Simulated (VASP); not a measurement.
OSZICAR of a VASP run on HfS₂ (1T layered):

**OSZICAR**
```
       N       E                     dE             d eps       ncg     rms          rms(c)
DAV:   1     0.102908807351E+03    0.10291E+03   -0.11159E+04   840   0.130E+03
DAV:   2    -0.132119111520E+02   -0.11612E+03   -0.11432E+03  1085   0.262E+02
DAV:   3    -0.193206632699E+02   -0.61088E+01   -0.60962E+01  1162   0.535E+01
DAV:   4    -0.193949329718E+02   -0.74270E-01   -0.74245E-01  1122   0.699E+00
DAV:   5    -0.193965801200E+02   -0.16471E-02   -0.16470E-02  1191   0.941E-01    0.479E+01
DAV:   6    -0.175170440624E+02    0.18795E+01   -0.67972E+00   980   0.127E+01    0.367E+01
DAV:   7    -0.174706377631E+02    0.46406E-01   -0.14755E+00  1141   0.775E+00    0.481E+00
DAV:   8    -0.174392488908E+02    0.31389E-01   -0.17000E-01  1029   0.270E+00    0.148E+00
DAV:   9    -0.174348948575E+02    0.43540E-02   -0.26903E-02  1106   0.104E+00    0.585E-01
DAV:  10    -0.174350159458E+02   -0.12109E-03   -0.29635E-03  1148   0.328E-01    0.283E-01
DAV:  11    -0.174350749100E+02   -0.58964E-04   -0.24588E-04  1211   0.115E-01    0.311E-01
DAV:  12    -0.174350546733E+02    0.20237E-04   -0.73449E-05  1085   0.473E-02    0.334E-02
DAV:  13    -0.174350555373E+02   -0.86394E-06   -0.35166E-06  1148   0.148E-02    0.181E-02
DAV:  14    -0.174350555321E+02    0.52146E-08   -0.58988E-07  1162   0.563E-03
   1 F= -.17435056E+02 E0= -.17435056E+02  d E =-.174351E+02
       N       E                     dE             d eps       ncg     rms          rms(c)
DAV:   1    -0.174351162834E+02   -0.60746E-04   -0.22499E-03   889   0.348E-01    0.382E-02
DAV:   2    -0.174350832188E+02    0.33065E-04   -0.13565E-04  1189   0.679E-02    0.220E-02
DAV:   3    -0.174350796730E+02    0.35457E-05   -0.10281E-05  1113   0.208E-02    0.163E-02
DAV:   4    -0.174350780897E+02    0.15833E-05   -0.15223E-06  1232   0.791E-03    0.772E-03
DAV:   5    -0.174350776674E+02    0.42230E-06   -0.84168E-07  1051   0.588E-03    0.216E-03
DAV:   6    -0.174350776691E+02   -0.16610E-08   -0.39524E-08   728   0.158E-03
   2 F= -.17435078E+02 E0= -.17435078E+02  d E =-.221370E-04
```

### Question
Which electronic solver shows in the log?

### Answer
It is blocked Davidson (ALGO = Normal, or the opening steps of other solvers). The INCAR had ALGO = Normal.

### Question
Can the final energy be trusted as converged?

### Answer
The run converged. It stopped with EDIFF = 1E-7, NELM = 100, NSW = 30 and EDIFFG = -0.01 after 2 ionic steps (optB88-vdW, plane waves, VASP's PBE PAW potentials (set 64)).

The compound is HfS2 in the 1T layered structure. This run relaxes it. Symmetry was kept, so distortions that lower it aren't found.
